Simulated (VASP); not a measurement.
# RbBi (Fm-3m) in VASP: further runs, part 2 of 2

VASP 6.6.1. Earlier steps stand in the parts before.

## 4. Relaxation of cell and atoms, PBE, target pressure 30 GPa, at which the enthalpy is minimised

INCAR

```
  PREC = Accurate
  ENCUT = 500
  EDIFF = 1E-7
  ISMEAR = -1
  SIGMA = 0.1
  LREAL = F
  LASPH = T
  NELM = 120
  ALGO = Normal
  ISIF = 3
  LWAVE = F
  LCHARG = F
  GGA = PE
  IBRION = 2
  NSW = 80
  EDIFFG = -0.01
  PSTRESS = 300.0
  GGA_COMPAT = F
  NELMIN = 4
```

KPOINTS

```
regular mesh
0
Gamma
  5 5 5
```

POSCAR

```
RbBi
1.0
    0.0000000000      3.4850000000      3.4850000000
    3.4850000000      0.0000000000      3.4850000000
    3.4850000000      3.4850000000      0.0000000000
Rb Bi
1 1
Direct
    0.0000000000      0.0000000000      0.0000000000
    0.5000000000      0.5000000000      0.5000000000
```

Potentials or basis: VASP PAW PBE potentials, release 64 (Rb_sv, Bi_d).

The run is started by

```console
> cat potpaw_PBE.64/Rb_sv/POTCAR potpaw_PBE.64/Bi_d/POTCAR > POTCAR
> mpirun -np 1 vasp_std > vasp.out
```

OUTCAR:

```text
PREC = Accurate
   ENCUT = 500
   EDIFF = 1E-7
   ISMEAR = -1
   LREAL = F
   LASPH = T
   NELM = 120
   ISIF = 3
   GGA = PE
   IBRION = 2
   NSW = 80
   EDIFFG = -0.01
   PSTRESS = 300.0
   NELMIN = 4

 ion  position               nearest neighbor table
   1  0.000  0.000  0.000-   2 3.48   2 3.48   2 3.48   2 3.48   2 3.48   2 3.48
   2  0.500  0.500  0.500-   1 3.48   1 3.48   1 3.48   1 3.48   1 3.48   1 3.48

  LATTYP: Found a face centered cubic cell.
 ALAT       =     6.9700000000

  Lattice vectors:

 A1 = (   0.0000000000,   3.4850000000,   3.4850000000)
 A2 = (   3.4850000000,   0.0000000000,   3.4850000000)
 A3 = (   3.4850000000,   3.4850000000,   0.0000000000)

Analysis of symmetry for initial positions (statically):
[... 158 lines left out ...]
  energy without entropy =       -3.76121351  energy(sigma->0) =       -3.83568601

 E-fermi :   2.1483     XC(G=0):  -8.1488

 val. band max:        2.1482588317   @ k =   0.4000   0.0000   0.0000
 cond. band min:       2.2596033493   @ k =  -0.2000   0.2000   0.0000
 fundamental gap:      0.1113445176
 Fermi energy:         2.1483082485
[... 680 lines left out ...]
      3     -16.9900      2.00000
      4     -16.9785      2.00000
      5     -16.9675      2.00000
      6     -16.9588      2.00000
[... 8 lines left out ...]
     15      11.4801      0.00000
     16      13.0926      0.00000

[... ionic steps 4 to 14 ...]

--------------------------------------- Ionic step       15  -------------------------------------------

 number of electron      24.0000000 magnetization

------------------------ aborting loop because EDIFF is reached ----------------------------------------
[... 71 lines left out ...]
--------------------------------------- Ionic step       17  -------------------------------------------

 number of electron      23.9999999 magnetization

 Free energy of the ion-electron system (eV)
  ---------------------------------------------------
  ext. energy  EPLUGINS =         0.00000000
  ---------------------------------------------------
  free energy    TOTEN  =        -1.44439264 eV

  energy without entropy =       -1.32790597  energy(sigma->0) =       -1.38614930

 E-fermi :   5.6455     XC(G=0): -10.1522

 val. band max:        5.5694475683   @ k =  -0.2000   0.2000   0.0000
 cond. band min:       5.6658262013   @ k =   0.4000   0.2000   0.0000
 fundamental gap:      0.0963786330
 Fermi energy:         5.6454979628
[... 221 lines left out ...]
  energy  without entropy=       -1.3279059656  energy(sigma->0) =       -1.38614930

  enthalpy is  TOTEN    =         8.6618551904 eV   P V=       10.1062478271

 reached required accuracy - stopping structural energy minimisation
```

OSZICAR:

```text
N       E                     dE             d eps       ncg     rms          rms(c)
DAV:   1     0.189135173562E+03    0.18914E+03   -0.12123E+04   320   0.145E+03
DAV:   2     0.828707468714E+01   -0.18085E+03   -0.17921E+03   352   0.338E+02
DAV:   3    -0.350070644868E+01   -0.11788E+02   -0.11708E+02   416   0.983E+01
[... 170 lines left out ...]
DAV:   3    -0.144439320096E+01    0.16106E-03   -0.64383E-04   448   0.340E-01    0.118E-02
DAV:   4    -0.144439501550E+01   -0.18145E-05   -0.43715E-05   472   0.475E-02    0.907E-03
DAV:   5    -0.144439432608E+01    0.68942E-06   -0.26270E-06   456   0.227E-02    0.414E-03
DAV:   6    -0.144439255792E+01    0.17682E-05   -0.11561E-06   440   0.101E-02    0.145E-03
DAV:   7    -0.144439263667E+01   -0.78755E-07   -0.11064E-07   256   0.271E-03
  17 F= 0.86618552E+01 E0= 0.87200985E+01  d E =-.870505E-03
```

It took 1.8 min on 1 thread of Intel Xeon 8481C, shared host; peak memory 0.22 GiB.

Results:

```
Free energy                                                : -1.4444 eV
Relaxed volume                                             : 26.99 Å³/atom
Relaxed cell                                               : a = 4.242 Å, b = 4.242 Å, c = 4.242 Å, α = 60.00°, β = 60.00°, γ = 60.00°
Space group after relaxing (to 0.1 Å)                      : Fm-3m (No. 225)
Energy change on relaxing (the run minimises the enthalpy) : +1232.9 meV/atom
Ionic steps                                                : 17
Pressure after relaxing                                    : 30.0 GPa
Band gap on the k mesh                                     : zero (bands 12 and 13 overlap by 2.37 eV)
```

Step by step:
| step | energy change (eV) | largest force (eV/Å) | pressure (GPa) | volume (Å³) |
| --- | --- | --- | --- | --- |
| 1 | 0.0000 | 0.0000 | 3.86 | 84.65 |
| 2 | 22.6610 | 0.0000 | 337.03 | 25.11 |
| 3 | 1.7227 | 0.0000 | 22.07 | 58.58 |
| 4 | 2.0848 | 0.0000 | 25.91 | 56.16 |
| 5 | 2.4752 | 0.0000 | 30.10 | 53.92 |
| 6 | 2.3780 | 0.0000 | 29.05 | 54.45 |
| 7 | 2.3828 | 0.0000 | 29.11 | 54.42 |
| 8 | 2.3970 | 0.0000 | 29.26 | 54.35 |
| 9 | 2.3973 | 0.0000 | 29.26 | 54.34 |
| 10 | 2.3980 | 0.0000 | 29.26 | 54.34 |
| 11 | 2.3993 | 0.0000 | 29.28 | 54.33 |
| 12 | 2.4021 | 0.0000 | 29.31 | 54.32 |
| 13 | 2.4076 | 0.0000 | 29.37 | 54.29 |
| 14 | 2.4187 | 0.0000 | 29.49 | 54.23 |
| 15 | 2.4411 | 0.0000 | 29.73 | 54.11 |
| 16 | 2.4862 | 0.0000 | 30.22 | 53.86 |
| 17 | 2.4658 | 0.0000 | 29.99 | 53.97 |

Final structure:
```
Rb Bi
1.0
     0.00000    2.99951    2.99951
     2.99951    0.00000    2.99951
     2.99951    2.99951    0.00000
Rb Bi
1 1
Direct
  0.00000 0.00000 0.00000
  0.50000 0.50000 0.50000
```

Caveat: the cell is relaxed towards a set pressure, so the run minimises the enthalpy, not the energy; the volume moved by over 15 % at a fixed basis, so the end points are rough; spin-orbit coupling is left out, which moves the levels of the heavy elements.

## 5. Overview

| task | cell | gap on the mesh (eV) | pressure (GPa) |
| --- | --- | --- | --- |
| relaxation of cell and atoms | relaxed from a = 4.929 Å, angles 60.0°, 2 atoms | none | 0.0 |
| single point | a = 4.501 Å, angles 60.0°, 2 atoms | none | 15.0 |
| relaxation of cell and atoms | relaxed to 30 GPa from a = 4.929 Å, angles 60.0°, 2 atoms | none | 30.0 |

Alike in all rows: level PBE; potentials or basis VASP PAW PBE potentials, release 64 (Rb_sv, Bi_d); no spin polarisation; k mesh 5 × 5 × 5; cutoff (eV) 500; smearing fermi-dirac 0.1 eV.

Caveats: spin-orbit coupling is left out, which moves the levels of the heavy elements; the volume moved by over 15 % at a fixed basis, so the end points are rough (at least some runs); the cell stands under pressure (at least some runs); the cell is relaxed towards a set pressure, so the run minimises the enthalpy, not the energy (at least some runs).

Absolute energies hang on the potentials; compare differences alone.

The gap in the log of VASP goes by the Fermi energy; the results here count the filled bands.